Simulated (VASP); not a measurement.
# Si (P6_3/mmc) in VASP: notebook

Runs on Si. Level: PBEsol. Tasks: single point, relaxation of cell and atoms.

Program: VASP 6.6.1. These are calculated values, not measurements. Logs are shortened: lines on timing, memory, paths and dates and some standing lists are left out, and cuts for length are marked.

### 1 The cell of the first run

It takes space group P6_3/mmc (No. 194, hexagonal). The conventional cell has a = 2.653 Å, b = 2.653 Å, c = 4.648 Å, α = 90.00°, β = 90.00°, γ = 120.00°. Si (site symmetry -6m2) has 12 Si at 2.65 to 2.78 Å within 3.5 Å.

### 2 Single point, PBEsol

Input file INCAR:

```
SYSTEM = Si
PREC = Accurate
ENCUT = 520
EDIFF = 1E-7
ISMEAR = -1
SIGMA = 0.08
LREAL = .FALSE.
LASPH = .TRUE.
NELM = 100
ALGO = Normal
ISIF = 2
LWAVE = .FALSE.
LCHARG = .FALSE.
GGA = PS
NBANDS = 11
```

Input file KPOINTS:

```
regular mesh
0
G
  15 15 9
  0 0 0
```

Input file POSCAR:

```
Si
1.0
    2.6532062804      0.0000000000      0.0000000000
   -1.3266031402      2.2977440403      0.0000000000
    0.0000000000      0.0000000000      4.6480899492
Si
2
Direct
    0.3333333333      0.6666666667      0.2500000000
    0.6666666667      0.3333333333      0.7500000000
```

Potentials or basis: VASP PAW PBE potentials, release 64 (Si).

On the command line:

```
$ cat potpaw_PBE.64/Si/POTCAR > POTCAR
$ mpirun -np 1 vasp_std > vasp.out
```

OUTCAR:

```text
SYSTEM = Si
   PREC = Accurate
   ENCUT = 520
   EDIFF = 1E-7
   ISMEAR = -1
   LREAL = .FALSE.
   LASPH = .TRUE.
   NELM = 100
   ISIF = 2
   GGA = PS

 ion  position               nearest neighbor table
   1  0.333  0.667  0.250-   2 2.78   2 2.78   2 2.78   2 2.78   2 2.78   2 2.78
   2  0.667  0.333  0.750-   1 2.78   1 2.78   1 2.78   1 2.78   1 2.78   1 2.78

  LATTYP: Found a hexagonal cell.
 ALAT       =     2.6532062804
 C/A-ratio  =     1.7518765818

  Lattice vectors:

 A1 = (   2.6532062804,   0.0000000000,   0.0000000000)
 A2 = (  -1.3266031402,   2.2977440403,   0.0000000000)
 A3 = (   0.0000000000,   0.0000000000,   4.6480899492)

Analysis of symmetry for initial positions (statically):
=====================================================================
 Subroutine PRICEL returns:
 Original cell was already a primitive cell.

 Routine SETGRP: Setting up the symmetry group for a
 hexagonal supercell.

 Subroutine GETGRP returns: Found 24 space group operations
 (whereof 12 operations were pure point group operations)
 out of a pool of 24 trial point group operations.

The static configuration has the point symmetry D_3d.
 The point group associated with its full space group is D_6h.

Analysis of symmetry for dynamics (positions and initial velocities):
=====================================================================
 Subroutine PRICEL returns:
 Original cell was already a primitive cell.

 Routine SETGRP: Setting up the symmetry group for a
 hexagonal supercell.

 Subroutine GETGRP returns: Found 24 space group operations
 (whereof 12 operations were pure point group operations)
 out of a pool of 24 trial point group operations.

The dynamic configuration has the point symmetry D_3d.
 The point group associated with its full space group is D_6h.

 Subroutine INISYM returns: Found 24 space group operations
 (whereof 12 operations are pure point group operations),
 and found     1 'primitive' translations

----------------------------------------------------------------------------------------

                                     Primitive cell

  volume of cell :      28.3366

  direct lattice vectors                    reciprocal lattice vectors
     2.653206280  0.000000000  0.000000000     0.376902470  0.217604742  0.000000000
    -1.326603140  2.297744040  0.000000000     0.000000000  0.435209485  0.000000000
     0.000000000  0.000000000  4.648089949     0.000000000  0.000000000  0.215142136

  length of vectors
     2.653206280  2.653206280  4.648089949     0.435209485  0.435209485  0.215142136

  position of ions in fractional coordinates (direct lattice)
     0.333333333  0.666666667  0.250000000
     0.666666667  0.333333333  0.750000000

  ion indices of the primitive-cell ions
   primitive index   ion index
                 1           1
                 2           2

----------------------------------------------------------------------------------------

 KPOINTS: regular mesh

Automatic generation of k-mesh.
 Grid dimensions read from file:
 generate k-points for:   15   15    9

 Generating k-lattice:

  Cartesian coordinates                     Fractional coordinates (reciprocal lattice)
     0.025126831  0.014506983  0.000000000     0.066666667  0.000000000  0.000000000
     0.000000000  0.029013966  0.000000000     0.000000000  0.066666667  0.000000000
     0.000000000  0.000000000  0.023904682     0.000000000  0.000000000  0.111111111

  Length of vectors
     0.029013966  0.029013966  0.023904682

  Shift w.r.t. Gamma in fractional coordinates (k-lattice)
     0.000000000  0.000000000  0.000000000

 Subroutine IBZKPT returns following result:
 ===========================================

 Found    135 irreducible k-points:

 Following reciprocal coordinates:
            Coordinates               Weight
  0.000000  0.000000  0.000000      1.000000
  0.066667  0.000000  0.000000      6.000000
  0.133333  0.000000  0.000000      6.000000
  0.200000  0.000000  0.000000      6.000000
  0.266667  0.000000  0.000000      6.000000
  0.333333  0.000000  0.000000      6.000000
[... 16 lines left out ...]
  0.333333  0.200000  0.000000     12.000000
  0.400000  0.200000  0.000000      6.000000
 [... further k-points ...]
   k-points           NKPTS =    135   k-points in BZ     NKDIM =    135   number of bands    NBANDS=     11
   number of dos      NEDOS =    301   number of ions     NIONS =      2
   total plane-waves  NPLWV =  14400
   dimension x,y,z NGX =    20 NGY =   20 NGZ =   36
   dimension x,y,z NGXF=    40 NGYF=   40 NGZF=   72
   ions per type =               2
   NGX,Y,Z   is equivalent  to a cutoff of  12.53, 12.53, 12.88 a.u.
   NGXF,Y,Z  is equivalent  to a cutoff of  25.06, 25.06, 25.75 a.u.
 SYSTEM =  Si
   PREC   = accura    normal or accurate (medium, high low for compatibility)
   ISTART =      0    job   : 0-new  1-cont  2-samecut
   ICHARG =      2    charge: 1-file 2-atom 10-const
   ISPIN  =      1    spin polarized calculation?
   LNONCOLLINEAR =      F non collinear calculations
   LSORBIT =      F    spin-orbit coupling
   LASPH  =      T    aspherical Exc in radial PAW
   ENCUT  =  520.0 eV  38.22 Ry    6.18 a.u.   4.93  4.93  8.64*2*pi/ulx,y,z
   NELM   =    100;   NELMIN=  2; NELMDL= -5     # of ELM steps
   EDIFF  = 0.1E-06   stopping-criterion for ELM
   LREAL  =      F    real-space projection
   EDIFFG = 0.1E-05   stopping-criterion for IOM
   NSW    =      0    number of steps for IOM
   IBRION =     -1    ionic relax: 0-MD 1-quasi-New 2-CG
   NFREE  =      0    steps in history (QN), initial steepest desc. (CG)
   ISIF   =      2    stress and relaxation
   ISYM   =      2    0-nonsym 1-usesym 2-fastsym
   POTIM  = 0.5000    time-step for ionic-motion
   TEBEG  =    0.0;   TEEND  =   0.0 temperature during run
   PSTRESS=    0.0 pullay stress
   NELECT =       8.0000    total number of electrons
   NUPDOWN=      -1.0000    fix difference up-down
   EMIN   =  10.00;   EMAX   =-10.00  energy-range for DOS
   EFERMI =   0.00;   METHOD = LEGACY
   ISMEAR =    -1;   SIGMA  =   0.08  broadening in eV -4-tet -1-fermi 0-gaus
   EFERMI_NEDOS =   21; number of points for ismear=-14 and -15
   IALGO  =     38    algorithm
   IMIX   =      4    mixing-type and parameters
     AMIX     =   0.40;   BMIX     =  1.00
     AMIX_MAG =   1.60;   BMIX_MAG =  1.00
  volume/ion in A,a.u.               =      14.17        95.61
  Fermi-wavevector in a.u.,A,eV,Ry     =   1.073962  2.029495 15.692896  1.153395
  Thomas-Fermi vector in A             =   2.209777
   LORBIT       =      0    0 simple, 1 ext, 2 COOP (PROOUT), +10 PAW based schemes
   GGA     = PS    functional components
   LHFCALC =     F    Hartree Fock is set to
   AEXX    =    0.0000 exact exchange contribution
   IVDW    =     0    specifies the selected vdW correction
   LEPSILON=     F    determine dielectric tensor
   LRPA    =     F    only Hartree local field effects (RPA)
 non-spin polarized calculation
  energy-cutoff  :      520.00
  volume of cell :       28.34
 maximum number of plane-waves:       783
 NGX is ok and might be reduce to    20
   NGX =  9   NGY =  9   NGZ = 17

 number of electron       8.0000000 magnetization

 Free energy of the ion-electron system (eV)
  ---------------------------------------------------
  ext. energy  EPLUGINS =         0.00000000
  ---------------------------------------------------
  free energy    TOTEN  =       -10.75269429 eV

  energy without entropy =      -10.73538826  energy(sigma->0) =      -10.74404127

 E-fermi :  10.3997     XC(G=0): -11.3274

 val. band max:       10.3917903347   @ k =   0.2000   0.1333   0.0000
 cond. band min:      10.4113954602   @ k =   0.2000   0.2000   0.3333
 fundamental gap:      0.0196051255
 Fermi energy:        10.3996688236

 k-point     1 :       0.0000    0.0000    0.0000
  band No.  band energies     occupation
      1      -4.2597      2.00000
      2       1.7468      2.00000
      3       3.0187      2.00000
      4      19.9086      0.00000
      5      19.9086      0.00000
      6      20.0291      0.00000
      7      20.6881      0.00000
      8      21.0771      0.00000
      9      21.0771      0.00000
     10      24.2552      0.00000
     11      24.5236      0.00000

 k-point     2 :       0.0667    0.0000    0.0000
  band No.  band energies     occupation
      1      -4.1373      2.00000
      2       1.8675      2.00000
      3       3.1348      2.00000
      4      18.0681      0.00000
      5      18.9305      0.00000
      6      20.0531      0.00000
      7      20.2155      0.00000
      8      21.8733      0.00000
      9      22.0650      0.00000
     10      22.8538      0.00000
     11      23.6813      0.00000

 k-point     3 :       0.1333    0.0000    0.0000
  band No.  band energies     occupation
      1      -3.7705      2.00000
      2       2.2288      2.00000
      3       3.4828      2.00000
      4      15.3561      0.00000
      5      17.7147      0.00000
      6      19.4376      0.00000
      7      19.9811      0.00000
      8      20.4632      0.00000
      9      21.9520      0.00000
     10      22.3272      0.00000
     11      23.2242      0.00000
[... 267 lines left out ...]
 k-point    23 :       0.3333    0.2000    0.0000
  band No.  band energies     occupation
      1       1.6424      2.00000
      2       5.1933      2.00000
      3       7.5127      2.00000
      4       8.5784      2.00000
      5       8.7292      2.00000
      6      10.9807      0.00140
      7      12.2016      0.00000
      8      14.2537      0.00000
      9      16.2452      0.00000
     10      23.6973      0.00000
     11      25.4983      0.00000

 k-point    24 :       0.4000    0.2000    0.0000
  band No.  band energies     occupation
      1       3.0806      2.00000
      2       3.5472      2.00000
      3       8.4985      2.00000
      4       8.8952      2.00000
      5       9.5056      1.99997
      6       9.6133      1.99989
      7      10.9873      0.00129
      8      14.1457      0.00000
      9      16.0856      0.00000
     10      23.6231      0.00000
     11      26.2893      0.00000

 [... further k-points ...]

------------------------ aborting loop because EDIFF is reached ----------------------------------------

  FORCE on cell =-STRESS in cart. coord.  units (eV):
  Direction    XX          YY          ZZ          XY          YZ          ZX
  --------------------------------------------------------------------------------------
  -------------------------------------------------------------------------------------
  Total       -0.1859248     -0.1859248     -0.1930138      0.0000000     -0.0000000      0.0000000
  in kB      -10.5123742    -10.5123742    -10.9131931      0.0000000     -0.0000000      0.0000000
  external PRESSURE =     -10.6459805 kB  Pullay stress =       0.0000000 kB

 VOLUME and BASIS-vectors are now :
 -----------------------------------------------------------------------------
  energy-cutoff  :      520.00
  volume of cell :       28.34
      direct lattice vectors                 reciprocal lattice vectors
     2.653206280  0.000000000  0.000000000     0.376902470  0.217604742  0.000000000
    -1.326603140  2.297744040  0.000000000     0.000000000  0.435209485  0.000000000
     0.000000000  0.000000000  4.648089949     0.000000000  0.000000000  0.215142136

 POSITION                                       TOTAL-FORCE (eV/Angst)
 -----------------------------------------------------------------------------------
     -0.00000      1.53183      1.16202        -0.000000      0.000000      0.000000
      1.32660      0.76591      3.48607         0.000000     -0.000000      0.000000
 -----------------------------------------------------------------------------------
    total drift:                               -0.000000      0.000000     -0.000000

  FREE ENERGIE OF THE ION-ELECTRON SYSTEM (eV)
  ---------------------------------------------------
  free  energy   TOTEN  =       -10.7526942904 eV

  energy  without entropy=      -10.7353882573  energy(sigma->0) =      -10.74404127
```

It took 15 s on 1 thread of Intel Xeon Platinum 8559C (Emerald Rapids), shared host; peak memory 0.15 GiB.

Results:

```yaml
Free_energy: -10.7527 eV
Pressure: -1.1 GPa
Band_gap_on_the_k_mesh: zero (band 4 reaches 19.91 eV, above the bottom of band 5 at 6.60 eV)
```

Caveat: the PAW data sets were made with another functional, which shifts forces and pressure a little.

### 3 Single point, PBEsol

Input file INCAR:

```
SYSTEM = Si
  PREC = Accurate
  ENCUT = 520
  EDIFF = 1E-6
  ISMEAR = -1
  SIGMA = 0.08
  LREAL = .False.
  LASPH = .True.
  NELM = 60
  ALGO = Normal
  ISIF = 2
  LWAVE = .False.
  LCHARG = .True.
  GGA = PS
  LELF = .True.
  LVHAR = .True.
  NBANDS = 11
```

Input file KPOINTS:

```
regular mesh
0
Gamma
  15 15 9
  0 0 0
```

Input file POSCAR:

```
Si
1.0
    2.6535136836      0.0000000000      0.0000000000
   -1.3267568418      2.2980102593      0.0000000000
    0.0000000000      0.0000000000      4.6485888600
Si
2
Direct
    0.3333333333      0.6666666667      0.2500000000
    0.6666666667      0.3333333333      0.7500000000
```

Potentials or basis: VASP PAW PBE potentials, release 64 (Si).

On the command line:

```
$ cat potpaw_PBE.64/Si/POTCAR > POTCAR
$ mpirun -np 1 vasp_std > vasp.out
```

Run time: 13 s. Hardware: 1 thread of Intel Xeon Platinum 8559C (Emerald Rapids), shared host; peak memory 0.15 GiB.

Results (log left out):

- Free energy: -10.7526 eV
- Pressure: -1.1 GPa
- Band gap on the k mesh: zero (band 4 reaches 19.90 eV, above the bottom of band 5 at 6.60 eV)

Levels at points of the mesh, in eV from the Fermi level:
```csv
k point,band 1,band 2,band 3,band 4,band 5,band 6,band 7,band 8
"(0.00, 0.00, 0.00)",-14.66,-8.65,-7.38,9.51,9.51,9.63,10.29,10.68
```

Caveat: the PAW data sets were made with another functional, which shifts forces and pressure a little.

### 4 Relaxation of cell and atoms, PBEsol, target pressure -1.2 GPa, at which the enthalpy is minimised

Input file INCAR:

```
SYSTEM = Si
ALGO = Normal ; EDIFF = 1E-7
EDIFFG = -0.005 ; ENCUT = 600
GGA = PS ; IBRION = 2
ISIF = 3 ; ISMEAR = -1
LASPH = .True. ; LCHARG = .False.
LREAL = .False. ; LWAVE = .False.
NELM = 100 ; NSW = 32
PREC = Accurate ; PSTRESS = -12.0
SIGMA = 0.08
```

Input file KPOINTS:

```
k-points
0
Gamma
  15 15 9
  0 0 0
```

Input file POSCAR:

```
Si
1.0
    2.6532062804      0.0000000000      0.0000000000
   -1.3266031402      2.2977440403      0.0000000000
    0.0000000000      0.0000000000      4.6480899492
Si
2
Direct
    0.3333333333      0.6666666667      0.2500000000
    0.6666666667      0.3333333333      0.7500000000
```

On the command line:

```
$ cat potpaw_PBE.64/Si/POTCAR > POTCAR
$ mpirun -np 1 vasp_std > vasp.out
```

Wall time 15 s (1 thread of Intel Xeon 6975P-C (Granite Rapids), shared host); peak memory 0.17 GiB.

It converged, with:

```
Free energy                                            : -10.7522 eV
Relaxed volume                                         : 14.19 Å³/atom
Relaxed cell                                           : a = 2.655 Å, b = 2.655 Å, c = 4.650 Å, α = 90.00°, β = 90.00°, γ = 120.00°
Space group after relaxing (to 0.05 Å)                 : P6_3/mmc (No. 194)
Energy change on relaxing (the enthalpy is what falls) : +0.2 meV/atom
Ionic steps                                            : 2
Pressure after relaxing                                : -1.2 GPa
Band gap on the k mesh                                 : zero (band 4 reaches 19.87 eV, above the bottom of band 5 at 6.58 eV)
```

The path:
```csv
step,energy change (eV),largest force (eV/Å),pressure (GPa),volume (Å³)
1,0.0000,0.0000,-1.06,28.34
2,0.0004,0.0000,-1.22,28.39
```

Final structure:
```xyz
2
Lattice="2.6549 0.0000 0.0000 -1.3275 2.2992 0.0000 0.0000 0.0000 4.6504" Properties=species:S:1:pos:R:3 pbc="T T T"
Si    0.0000    1.5328    1.1626
Si    1.3275    0.7664    3.4878
```

Levels at points of the mesh, in eV from the Fermi level:
| k point | band 1 | band 2 | band 3 | band 4 | band 5 | band 6 | band 7 | band 8 |
| --- | --- | --- | --- | --- | --- | --- | --- | --- |
| (0.00, 0.00, 0.00) | -14.64 | -8.64 | -7.37 | 9.49 | 9.49 | 9.62 | 10.29 | 10.66 |

Caveat: the cell is relaxed towards a set pressure, so the enthalpy falls and the energy may rise; the PAW data sets were made with another functional, which shifts forces and pressure a little.

### 5 Relaxation of cell and atoms, PBEsol, target pressure -1.2 GPa, at which the enthalpy is minimised

This run uses another cell than the first one, of 14.26 Å³/atom, 1.006 times its volume.

Input file INCAR:

```
SYSTEM = Si
PREC = Accurate
ENCUT = 600
EDIFF = 1E-6
ISMEAR = -1
SIGMA = 0.08
LREAL = .FALSE.
LASPH = .TRUE.
NELM = 100
ALGO = Normal
ISIF = 3
LWAVE = .FALSE.
LCHARG = .FALSE.
GGA = PS
IBRION = 2
NSW = 60
EDIFFG = -0.005
PSTRESS = -12.0
```

Input file KPOINTS:

```
regular mesh
0
G
  15 15 9
  0 0 0
```

Input file POSCAR:

```
Si
1.0
    2.7290362922      0.0000000000      0.0000000000
   -1.3645181461      2.3634147569      0.0000000000
    0.0000000000      0.0000000000      4.4210387934
Si
2
Direct
    0.3333333333      0.6666666667      0.2500000000
    0.6666666667      0.3333333333      0.7500000000
```

On the command line:

```
$ cat potpaw_PBE.64/Si/POTCAR > POTCAR
$ mpirun -np 1 vasp_std > vasp.out
```

Wall time 58 s (1 thread of Intel Xeon 6975P-C (Granite Rapids), shared host); peak memory 0.17 GiB.

Results (log left out):

| Property | Result |
| --- | --- |
| Free energy | -10.7523 eV |
| Relaxed volume | 14.19 Å³/atom |
| Relaxed cell | a = 2.655 Å, b = 2.655 Å, c = 4.650 Å, α = 90.00°, β = 90.00°, γ = 120.00° |
| Space group after relaxing (to 0.05 Å) | P6_3/mmc (No. 194) |
| Energy change on relaxing (the enthalpy is what falls) | -6.1 meV/atom |
| Ionic steps | 13 |
| Pressure after relaxing | -1.2 GPa |
| Band gap on the k mesh | zero (band 4 reaches 19.88 eV, above the bottom of band 5 at 6.58 eV) |

The path:
```csv
step,energy change (eV),largest force (eV/Å),pressure (GPa),volume (Å³)
1,0.0000,0.0000,-1.76,28.52
2,-0.0032,0.0000,-1.19,28.31
3,-0.0058,0.0000,-0.39,28.05
4,-0.0069,0.0000,-0.65,28.13
5,-0.0101,0.0000,-1.34,28.36
6,-0.0039,0.0000,-2.14,28.79
7,-0.0105,0.0000,-1.61,28.48
8,-0.0102,0.0000,-1.84,28.58
9,-0.0097,0.0000,-0.98,28.38
10,-0.0106,0.0000,-1.67,28.54
11,-0.0106,0.0000,-1.66,28.54
12,-0.0124,0.0000,-1.10,28.34
13,-0.0121,0.0000,-1.19,28.38
```

Final structure:
```
Si
1.0
     2.65452    0.00000    0.00000
    -1.32726    2.29888    0.00000
     0.00000    0.00000    4.65025
Si
2
Cartesian
  0.0000 1.5326 1.1626
  1.3273 0.7663 3.4877
```

Levels at points of the mesh, in eV from the Fermi level:
```
           k point  band 1  band 2  band 3  band 4  band 5  band 6  band 7  band 8
(0.00, 0.00, 0.00)  -14.65   -8.65   -7.37    9.50    9.50    9.62   10.29   10.67
```

Caveat: the cell is relaxed towards a set pressure, so the enthalpy falls and the energy may rise; the PAW data sets were made with another functional, which shifts forces and pressure a little.

### 6 Overview

```tsv
task	cell	cutoff (eV)	gap on the mesh (eV)	pressure (GPa)
single point	a = 2.653, b = 2.653, c = 4.648 Å, angles 90.0, 90.0, 120.0°, 2 atoms	520	none	-1.1
single point	a = 2.654, b = 2.654, c = 4.649 Å, angles 90.0, 90.0, 120.0°, 2 atoms	520	none	-1.1
relaxation of cell and atoms	relaxed to -1.2 GPa from a = 2.653, b = 2.653, c = 4.648 Å, angles 90.0, 90.0, 120.0°, 2 atoms	600	none	-1.2
relaxation of cell and atoms	relaxed to -1.2 GPa from a = 2.729, b = 2.729, c = 4.421 Å, angles 90.0, 90.0, 120.0°, 2 atoms	600	none	-1.2
```

Alike in all rows: level PBEsol; potentials or basis VASP PAW PBE potentials, release 64 (Si); no spin polarisation; k mesh 15 × 15 × 9; smearing fermi-dirac 0.08 eV.

Caveats: the PAW data sets were made with another functional, which shifts forces and pressure a little; the cell is relaxed towards a set pressure, so the enthalpy falls and the energy may rise (some runs).

Absolute energies hang on the potentials; compare differences alone.
